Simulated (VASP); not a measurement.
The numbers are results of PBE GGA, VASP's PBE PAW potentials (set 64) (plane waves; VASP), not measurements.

A VASP calculation is set up with these files.

**KPOINTS**
```
Automatic
0
gamma
 1 1 1
```

POSCAR:
```
Cd31ITe31
1
   13.2498873629     0.0000000000     0.0000000000
    0.0000000000    13.2498873629    -0.0000000000
   -0.0000000000    -0.0000000000    13.2498873629
Cd Te I
31 31 1
Direct
  0.5063556464   0.0047990606   0.0047766105
  0.7425417445   0.2412025585   0.0032976330
  0.7426121396   0.0034361533   0.2410075827
  0.0010705832   0.0013821736   0.0010279356
  0.2553657727   0.2564084771   0.0046266369
  0.4909454261   0.4932580538   0.0039173448
  0.7491981523   0.7500401330   0.0002751134
  0.2550884746   0.0043980670   0.2562239754
  0.7565649676   0.5060661163   0.2412738250
  0.4914014638   0.0036682445   0.4936957469
  0.7567395432   0.2413953883   0.5058769621
  0.7490018104   0.0005347463   0.7497177791
  0.9999880626   0.4986656268   0.0000307433
  0.2508470574   0.7507295576   0.0009558834
  0.0024605071   0.2497289485   0.2497073825
  0.2537515096   0.4930715610   0.2408864198
  0.4997657588   0.7526585127   0.2499898331
  0.9999356364   0.0002463857   0.4989326441
  0.2537150143   0.2409964331   0.4930539451
  0.4919661352   0.5059346905   0.5059743671
  0.7491734702   0.7531503230   0.4990192925
  0.2510000346   0.0012509016   0.7510629525
  0.4997585621   0.2501899541   0.7526340258
  0.7492810469   0.4989432643   0.7530443123
  0.9994441618   0.7498240561   0.2502107090
  0.0030169077   0.4990861913   0.4988997108
  0.2504639091   0.7497918751   0.4992269845
  0.9997086492   0.2505252285   0.7500092563
  0.2503804023   0.4990592171   0.7495820557
  0.5005775395   0.7498088652   0.7497715972
  0.0005803417   0.7504715736   0.7503871242
  0.6131273481   0.1349647657   0.1348730521
  0.8740923473   0.3712361447   0.1225475890
  0.8741323888   0.1225392353   0.3711404093
  0.1272400784   0.1249246084   0.1248513742
  0.3851325910   0.3638214670   0.1345943902
  0.6214974201   0.6245245606   0.1230959873
  0.8745970888   0.8751910648   0.1245329652
  0.3842364852   0.1341674342   0.3636814367
  0.8749733590   0.6249497641   0.3762199387
  0.6216793459   0.1233184267   0.6242975796
  0.8752000484   0.3763728471   0.6249178367
  0.8745804243   0.1247023317   0.8750519556
  0.1247907301   0.6244550506   0.1246686987
  0.3749338783   0.8766904572   0.1246785643
  0.1275320392   0.3744546315   0.3743642768
  0.3730373559   0.6240523712   0.3714360331
  0.6242582608   0.8774308717   0.3746342395
  0.1248518634   0.1247293151   0.6246526309
  0.3729654142   0.3715387820   0.6239038852
  0.6260989788   0.6248013905   0.6248494738
  0.8751288557   0.8750583659   0.6249180098
  0.3750601288   0.1250120190   0.8768661985
  0.6241158198   0.3746762224   0.8774428239
  0.8751277615   0.6249067088   0.8750707975
  0.1251447516   0.8748676655   0.3746515177
  0.1251644140   0.6249002642   0.6247287534
  0.3747099233   0.8750306058   0.6246835742
  0.1253469648   0.3745112272   0.8750276575
  0.3744794188   0.6245155774   0.8747984822
  0.6246971868   0.8752902233   0.8752323828
  0.1250633144   0.8750682412   0.8751135680
  0.6255435837   0.3754950209   0.3756265329
```

INCAR:
```
# general
SYSTEM  = Cd31ITe31
PREC    = Normal
ENCUT   = 400
LREAL   = Auto
LASPH   = .True.
ISYM    = 0
NELECT  = 566.0

# electronic loop
EDIFF   = 1E-5
NELM    = 100
NELMIN  = 4
ALGO    = Fast
LMAXMIX = 4

# smearing
ISMEAR  = 0
SIGMA   = 0.05

# functional
GGA     = PE

# spin
ISPIN   = 2
MAGMOM  = 63*0.0317
NUPDOWN = 2

# ions
IBRION  = 2
NSW     = 120
ISIF    = 2
EDIFFG  = -0.03

# output
LWAVE   = .True.
LCHARG  = .False.
LORBIT  = 10
```

POTCAR, in this order: Cd Te I (PBE.64 set). Program: vasp_gam.

The resulting files:

### OSZICAR
```
...
RMM:  10    -0.145798882461E+03    0.24336E-02   -0.72371E-02  1362   0.277E-01    0.510E-01
RMM:  11    -0.145799220097E+03   -0.33764E-03   -0.61972E-03  1371   0.114E-01    0.170E-01
RMM:  12    -0.145799512307E+03   -0.29221E-03   -0.12966E-03  1397   0.496E-02    0.103E-01
RMM:  13    -0.145799736991E+03   -0.22468E-03   -0.35341E-04  1335   0.289E-02    0.477E-02
RMM:  14    -0.145799781688E+03   -0.44697E-04   -0.91599E-05  1054   0.138E-02    0.271E-02
RMM:  15    -0.145799789161E+03   -0.74731E-05   -0.30216E-05   926   0.734E-03
   1 F= -.14579979E+03 E0= -.14578437E+03  d E =-.145800E+03  mag=     2.0000
       N       E                     dE             d eps       ncg     rms          rms(c)
DAV:   1    -0.145800630067E+03   -0.84838E-03   -0.30409E-01  1444   0.889E-01    0.126E-01
RMM:   2    -0.145800850440E+03   -0.22037E-03   -0.25935E-03  1360   0.881E-02    0.279E-02
RMM:   3    -0.145800882203E+03   -0.31763E-04   -0.35020E-04  1360   0.339E-02    0.226E-02
RMM:   4    -0.145800884466E+03   -0.22629E-05   -0.53324E-05  1087   0.132E-02
   2 F= -.14580088E+03 E0= -.14578545E+03  d E =-.109530E-02  mag=     2.0000
       N       E                     dE             d eps       ncg     rms          rms(c)
DAV:   1    -0.145801320026E+03   -0.43782E-03   -0.15133E-01  1432   0.628E-01    0.841E-02
RMM:   2    -0.145801429928E+03   -0.10990E-03   -0.12853E-03  1360   0.620E-02    0.199E-02
RMM:   3    -0.145801446331E+03   -0.16403E-04   -0.17416E-04  1360   0.238E-02    0.186E-02
RMM:   4    -0.145801447816E+03   -0.14841E-05   -0.26938E-05   867   0.933E-03
   3 F= -.14580145E+03 E0= -.14578601E+03  d E =-.165865E-02  mag=     2.0000
       N       E                     dE             d eps       ncg     rms          rms(c)
DAV:   1    -0.145801553085E+03   -0.10675E-03   -0.60241E-01  1408   0.125E+00    0.172E-01
RMM:   2    -0.145801985938E+03   -0.43285E-03   -0.50767E-03  1360   0.124E-01    0.384E-02
RMM:   3    -0.145802049770E+03   -0.63832E-04   -0.68590E-04  1360   0.475E-02    0.336E-02
RMM:   4    -0.145802054815E+03   -0.50449E-05   -0.10294E-04  1361   0.185E-02    0.256E-02
RMM:   5    -0.145802055583E+03   -0.76827E-06   -0.26150E-05   879   0.899E-03
   4 F= -.14580206E+03 E0= -.14578660E+03  d E =-.226642E-02  mag=     2.0000
       N       E                     dE             d eps       ncg     rms          rms(c)
DAV:   1    -0.145802063409E+03   -0.85936E-05   -0.28959E-02  1472   0.275E-01    0.369E-02
RMM:   2    -0.145802084416E+03   -0.21007E-04   -0.25654E-04  1360   0.277E-02    0.876E-03
RMM:   3    -0.145802088065E+03   -0.36490E-05   -0.37416E-05   937   0.109E-02    0.908E-03
RMM:   4    -0.145802088426E+03   -0.36074E-06   -0.56871E-06   759   0.411E-03
   5 F= -.14580209E+03 E0= -.14578663E+03  d E =-.229926E-02  mag=     2.0000
       N       E                     dE             d eps       ncg     rms          rms(c)
DAV:   1    -0.145802569620E+03   -0.48155E-03   -0.45486E-01  1408   0.108E+00    0.113E-01
RMM:   2    -0.145802885491E+03   -0.31587E-03   -0.35572E-03  1360   0.102E-01    0.273E-02
RMM:   3    -0.145802926897E+03   -0.41405E-04   -0.45496E-04  1360   0.392E-02    0.284E-02
RMM:   4    -0.145802929625E+03   -0.27281E-05   -0.68645E-05  1212   0.152E-02
   6 F= -.14580293E+03 E0= -.14578748E+03  d E =-.841199E-03  mag=     2.0000
       N       E                     dE             d eps       ncg     rms          rms(c)
DAV:   1    -0.145803139526E+03   -0.21263E-03   -0.62369E-02  1440   0.401E-01    0.365E-02
RMM:   2    -0.145803182671E+03   -0.43145E-04   -0.47961E-04  1360   0.375E-02    0.141E-02
RMM:   3    -0.145803188606E+03   -0.59352E-05   -0.62403E-05  1165   0.144E-02    0.149E-02
RMM:   4    -0.145803189081E+03   -0.47476E-06   -0.93776E-06   775   0.546E-03
   7 F= -.14580319E+03 E0= -.14578775E+03  d E =-.110065E-02  mag=     2.0000
       N       E                     dE             d eps       ncg     rms          rms(c)
DAV:   1    -0.145803460145E+03   -0.27154E-03   -0.24672E-01  1408   0.796E-01    0.819E-02
RMM:   2    -0.145803630599E+03   -0.17045E-03   -0.19242E-03  1360   0.750E-02    0.217E-02
RMM:   3    -0.145803653257E+03   -0.22657E-04   -0.24713E-04  1360   0.289E-02    0.222E-02
RMM:   4    -0.145803654881E+03   -0.16247E-05   -0.37934E-05   929   0.112E-02
   8 F= -.14580365E+03 E0= -.14578822E+03  d E =-.156646E-02  mag=     2.0000
       N       E                     dE             d eps       ncg     rms          rms(c)
DAV:   1    -0.145803633898E+03    0.19359E-04   -0.98697E-01  1392   0.159E+00    0.162E-01
RMM:   2    -0.145804318326E+03   -0.68443E-03   -0.76825E-03  1360   0.150E-01    0.428E-02
RMM:   3    -0.145804407547E+03   -0.89221E-04   -0.98128E-04  1360   0.575E-02    0.447E-02
RMM:   4    -0.145804413253E+03   -0.57057E-05   -0.14973E-04  1369   0.224E-02    0.345E-02
RMM:   5    -0.145804412876E+03    0.37646E-06   -0.36658E-05   943   0.107E-02
   9 F= -.14580441E+03 E0= -.14578900E+03  d E =-.232445E-02  mag=     2.0000
       N       E                     dE             d eps       ncg     rms          rms(c)
DAV:   1    -0.145801980292E+03    0.24330E-02   -0.39426E+00  1376   0.318E+00    0.334E-01
RMM:   2    -0.145804717678E+03   -0.27374E-02   -0.30947E-02  1360   0.301E-01    0.816E-02
RMM:   3    -0.145805080172E+03   -0.36249E-03   -0.39818E-03  1360   0.116E-01    0.846E-02
RMM:   4    -0.145805104361E+03   -0.24189E-04   -0.60793E-04  1369   0.452E-02    0.650E-02
RMM:   5    -0.145805102830E+03    0.15313E-05   -0.14621E-04  1347   0.216E-02    0.212E-02
RMM:   6    -0.145805107839E+03   -0.50094E-05   -0.31699E-05   920   0.913E-03
  10 F= -.14580511E+03 E0= -.14578975E+03  d E =-.301941E-02  mag=     2.0000
       N       E                     dE             d eps       ncg     rms          rms(c)
DAV:   1    -0.145805426794E+03   -0.32396E-03   -0.54180E-01  1448   0.119E+00    0.121E-01
RMM:   2    -0.145805816756E+03   -0.38996E-03   -0.43922E-03  1360   0.112E-01    0.303E-02
RMM:   3    -0.145805867212E+03   -0.50456E-04   -0.55617E-04  1360   0.432E-02    0.328E-02
RMM:   4    -0.145805870767E+03   -0.35548E-05   -0.85481E-05  1308   0.168E-02
  11 F= -.14580587E+03 E0= -.14579053E+03  d E =-.762927E-03  mag=     2.0000
       N       E                     dE             d eps       ncg     rms          rms(c)
DAV:   1    -0.145806018785E+03   -0.15157E-03   -0.44553E-02  1448   0.340E-01    0.284E-02
RMM:   2    -0.145806049784E+03   -0.30999E-04   -0.34387E-04  1360   0.318E-02    0.134E-02
RMM:   3    -0.145806054006E+03   -0.42219E-05   -0.44549E-05  1047   0.122E-02    0.142E-02
RMM:   4    -0.145806054327E+03   -0.32107E-06   -0.66729E-06   753   0.455E-03
  12 F= -.14580605E+03 E0= -.14579071E+03  d E =-.946488E-03  mag=     2.0000
       N       E                     dE             d eps       ncg     rms          rms(c)
DAV:   1    -0.145806232520E+03   -0.17851E-03   -0.17556E-01  1408   0.675E-01    0.679E-02
RMM:   2    -0.145806356260E+03   -0.12374E-03   -0.14034E-03  1360   0.637E-02    0.180E-02
RMM:   3    -0.145806372631E+03   -0.16370E-04   -0.17931E-04  1349   0.245E-02    0.187E-02
RMM:   4    -0.145806373904E+03   -0.12728E-05   -0.27925E-05   865   0.956E-03
  13 F= -.14580637E+03 E0= -.14579104E+03  d E =-.126606E-02  mag=     2.0000
       N       E                     dE             d eps       ncg     rms          rms(c)
DAV:   1    -0.145806234779E+03    0.13785E-03   -0.70214E-01  1376   0.135E+00    0.133E-01
RMM:   2    -0.145806733147E+03   -0.49837E-03   -0.55849E-03  1360   0.127E-01    0.355E-02
RMM:   3    -0.145806796684E+03   -0.63537E-04   -0.70471E-04  1360   0.487E-02    0.382E-02
RMM:   4    -0.145806800757E+03   -0.40723E-05   -0.10796E-04  1353   0.189E-02    0.300E-02
RMM:   5    -0.145806800070E+03    0.68654E-06   -0.26322E-05   901   0.905E-03
  14 F= -.14580680E+03 E0= -.14579149E+03  d E =-.169223E-02  mag=     2.0000
```

### OUTCAR
```
------------------------ aborting loop because EDIFF is reached ----------------------------------------
  FORCE on cell =-STRESS in cart. coord.  units (eV):
  Direction    XX          YY          ZZ          XY          YZ          ZX
  --------------------------------------------------------------------------------------
  Total        5.7040877      5.7050861      5.7218754      0.7918412      0.6969774      0.7504887
  in kB        3.9288027      3.9294904      3.9410543      0.5453962      0.4800569      0.5169138
  external PRESSURE =       3.9331158 kB  Pullay stress =       0.0000000 kB
  volume of cell :     2326.14
      direct lattice vectors                 reciprocal lattice vectors
    13.249887363  0.000000000  0.000000000     0.075472340  0.000000000  0.000000000
     0.000000000 13.249887363  0.000000000     0.000000000  0.075472340  0.000000000
     0.000000000  0.000000000 13.249887363     0.000000000  0.000000000  0.075472340
  FREE ENERGIE OF THE ION-ELECTRON SYSTEM (eV)
  ---------------------------------------------------
  free  energy   TOTEN  =      -145.8068000702 eV

  energy  without entropy=     -145.7761816378  energy(sigma->0) =     -145.79149085

 total charge

# of ion       s       p       d       tot
------------------------------------------
    1        0.465   0.281   9.528  10.274
    2        0.465   0.280   9.529  10.274
    3        0.465   0.280   9.529  10.274
    4        0.463   0.281   9.530  10.274
    5        0.464   0.280   9.529  10.273
    6        0.466   0.280   9.528  10.274
    7        0.463   0.282   9.529  10.274
    8        0.464   0.280   9.529  10.273
    9        0.465   0.269   9.534  10.268
   10        0.465   0.280   9.528  10.274
   11        0.465   0.268   9.534  10.267
   12        0.463   0.281   9.529  10.273
   13        0.463   0.281   9.530  10.274
   14        0.463   0.281   9.530  10.274
   15        0.464   0.283   9.529  10.276
   16        0.466   0.280   9.528  10.274
   17        0.464   0.283   9.529  10.276
   18        0.463   0.281   9.530  10.274
   19        0.466   0.280   9.528  10.274
   20        0.465   0.267   9.534  10.266
   21        0.464   0.283   9.530  10.276
   22        0.463   0.281   9.530  10.273
   23        0.464   0.283   9.529  10.276
   24        0.464   0.283   9.530  10.276
   25        0.463   0.282   9.529  10.274
   26        0.464   0.283   9.530  10.276
   27        0.463   0.282   9.529  10.274
   28        0.463   0.282   9.529  10.274
   29        0.463   0.281   9.529  10.274
   30        0.463   0.282   9.529  10.274
   31        0.464   0.282   9.529  10.275
   32        1.371   2.001   0.016   3.388
   33        1.356   2.038   0.017   3.410
   34        1.356   2.037   0.016   3.409
   35        1.355   2.037   0.016   3.408
   36        1.371   2.001   0.017   3.388
   37        1.356   2.037   0.016   3.409
   38        1.355   2.036   0.017   3.408
   39        1.371   2.001   0.017   3.388
   40        1.355   2.040   0.017   3.412
   41        1.355   2.037   0.016   3.409
   42        1.355   2.040   0.017   3.412
   43        1.355   2.036   0.017   3.408
   44        1.355   2.036   0.017   3.408
   45        1.355   2.038   0.016   3.409
   46        1.355   2.038   0.017   3.410
   47        1.356   2.038   0.017   3.410
   48        1.355   2.039   0.017   3.410
   49        1.355   2.036   0.017   3.408
   50        1.356   2.037   0.016   3.410
   51        1.355   2.040   0.017   3.412
   52        1.355   2.038   0.017   3.410
   53        1.355   2.037   0.016   3.408
   54        1.355   2.039   0.017   3.410
   55        1.355   2.038   0.017   3.410
   56        1.355   2.036   0.017   3.408
   57        1.355   2.038   0.017   3.410
   58        1.355   2.036   0.017   3.408
   59        1.355   2.036   0.017   3.408
   60        1.355   2.036   0.017   3.408
   61        1.355   2.036   0.017   3.408
   62        1.355   2.039   0.017   3.411
   63        1.509   2.776   0.011   4.296
--------------------------------------------------
tot         57.947  74.513 295.942 428.403

 magnetization (x)

# of ion       s       p       d       tot
------------------------------------------
    1        0.008   0.000   0.002   0.010
    2        0.008   0.002   0.003   0.012
    3        0.008   0.002   0.003   0.012
    4        0.010   0.000   0.001   0.011
    5        0.008   0.000   0.002   0.010
    6        0.008   0.002   0.003   0.012
    7        0.010   0.000   0.001   0.012
    8        0.008   0.000   0.002   0.010
    9        0.011   0.000   0.001   0.012
   10        0.008   0.002   0.003   0.012
   11        0.011   0.000   0.001   0.012
   12        0.011   0.000   0.001   0.012
   13        0.011   0.000   0.001   0.012
   14        0.010   0.000   0.001   0.011
   15        0.012   0.001   0.001   0.014
   16        0.008   0.002   0.003   0.012
   17        0.012   0.001   0.001   0.014
   18        0.011   0.000   0.001   0.012
...
```
(Selected blocks of OUTCAR.)

CONTCAR:
```
Cd31ITe31
   1.00000000000000
    13.2498873628999991    0.0000000000000000    0.0000000000000000
     0.0000000000000000   13.2498873628999991    0.0000000000000000
     0.0000000000000000    0.0000000000000000   13.2498873628999991
  Cd              Te              I
    31    31     1
Direct
     0.5058657659554916    0.0055631552951361    0.0054133638541729
     0.7424749393997547    0.2420661253351705    0.0029162050728336
     0.7422757113075141    0.0028399409411786    0.2420684939460513
     0.0008614935382426    0.0011916820503173    0.0010486415004030
     0.2562891189371240    0.2552244680239374    0.0051091812417602
     0.4914645494626986    0.4931077210121096    0.0043396034927978
     0.7490509810374085    0.7497700669602743    0.0003178443534544
     0.2565134148014570    0.0048886214620486    0.2553272924300137
     0.7568166175135682    0.5065586448572803    0.2419845680997791
     0.4916178326089130    0.0041599489311151    0.4934469950455511
     0.7569756178241193    0.2421558105151251    0.5065090807471629
     0.7492052039366305    0.0005031826277496    0.7496881978535845
     0.9995343205049710    0.4983492994527222    0.0004598843736980
     0.2504943140775678    0.7500661428743557    0.0005647742195516
     0.0015438347962861    0.2498081346882989    0.2497856319100200
     0.2535569686569477    0.4927232104739266    0.2414759033430098
     0.4995187922124236    0.7516558469381627    0.2501484288731342
     0.9996214344766804    0.0002870287496562    0.4984816869794196
     0.2534776476371509    0.2415544107758135    0.4926371867783804
     0.4915819871435893    0.5067644124048557    0.5066067401694361
     0.7485824852747912    0.7521651313819085    0.4986017125709710
     0.2504725745339319    0.0006146194839859    0.7499995416277949
     0.4997023498471388    0.2503265806114826    0.7513963378001317
     0.7487375253283537    0.4986554769354133    0.7518330231130648
     0.0002977819970981    0.7506511982716028    0.2498370223763215
     0.0017517697596890    0.4988756922061902    0.4985016342591405
     0.2501766125758346    0.7498833662618685    0.4989019143332677
     0.0006840150067860    0.2500503046853754    0.7506284302271099
     0.2502048194387489    0.4989007210893149    0.7500140899832780
     0.5005451925008616    0.7504976144841554    0.7505378557323849
     0.0005364251618342    0.7502436482204148    0.7502481548114289
     0.6142394873292653    0.1347837313476755    0.1347153353664130
     0.8732282243995747    0.3713248195797164    0.1232053386645934
     0.8732799900890731    0.1231364929805710    0.3712784520826896
     0.1268705832247860    0.1249117756555334    0.1250629136150960
     0.3851364638818813    0.3637826620460209    0.1350994350570846
     0.6217039074402336    0.6238426423612893    0.1235842352868523
     0.8740780865329196    0.8751372868015732    0.1246994253793167
     0.3849788469873933    0.1348938769555491    0.3638905538406694
     0.8752677781921070    0.6255920722320588    0.3756963895025241
     0.6218144409401936    0.1237589908126129    0.6238046867664110
     0.8756773374696184    0.3758700583157507    0.6253571561814830
     0.8743342786290074    0.1250255178217311    0.8750863335663762
     0.1246743909088099    0.6238985191948240    0.1247565171488287
     0.3752223654159023    0.8760187508258878    0.1242176135118599
     0.1265663860569715    0.3743482196689725    0.3742734828935702
     0.3727402449358123    0.6235574228798260    0.3715637366976756
     0.6238947581124185    0.8767660627547285    0.3747888481575316
     0.1246944399784038    0.1248161881256873    0.6238810647763872
     0.3727490093024198    0.3717583479392296    0.6235129779765468
     0.6258529509508989    0.6252742519142223    0.6251905227434398
     0.8747888004611004    0.8749063510990625    0.6244992158134998
     0.3752623448876851    0.1243481863149921    0.8760142705396424
     0.6240912651022616    0.3749025470386920    0.8766948702797653
     0.8747505236160346    0.6244824026547400    0.8748540872561195
     0.1258864815251348    0.8756312227362314    0.3737044946885085
     0.1249491241727520    0.6245314087433502    0.6245541092653409
     0.3751472367637697    0.8748424802269367    0.6242926124463463
     0.1261206875671470    0.3736840990695743    0.8759823213874406
     0.3752225605283510    0.6243390841199382    0.8749020174306882
     0.6243646114354445    0.8759177456444976    0.8757921418135557
     0.1250005375469766    0.8750484487979303    0.8750077303675406
     0.6282197584620572    0.3776861251396573    0.3774566882770841
```

The cell is charged, with a uniform compensating background. The supercell is sampled at Γ alone, which is coarse: total energies, pressure and levels can be off, energies of defects by several tenths of an eV.

The cell is a supercell with a defect, built from CdTe (zinc blende): I_Te-vac_Cd, charge -1. At this charge the donor I_Te and the double acceptor vac_Cd leave a closed shell, so NUPDOWN = 2 holds the cell in an excited triplet state: the energy and relaxed positions are not those of the defect's ground state.
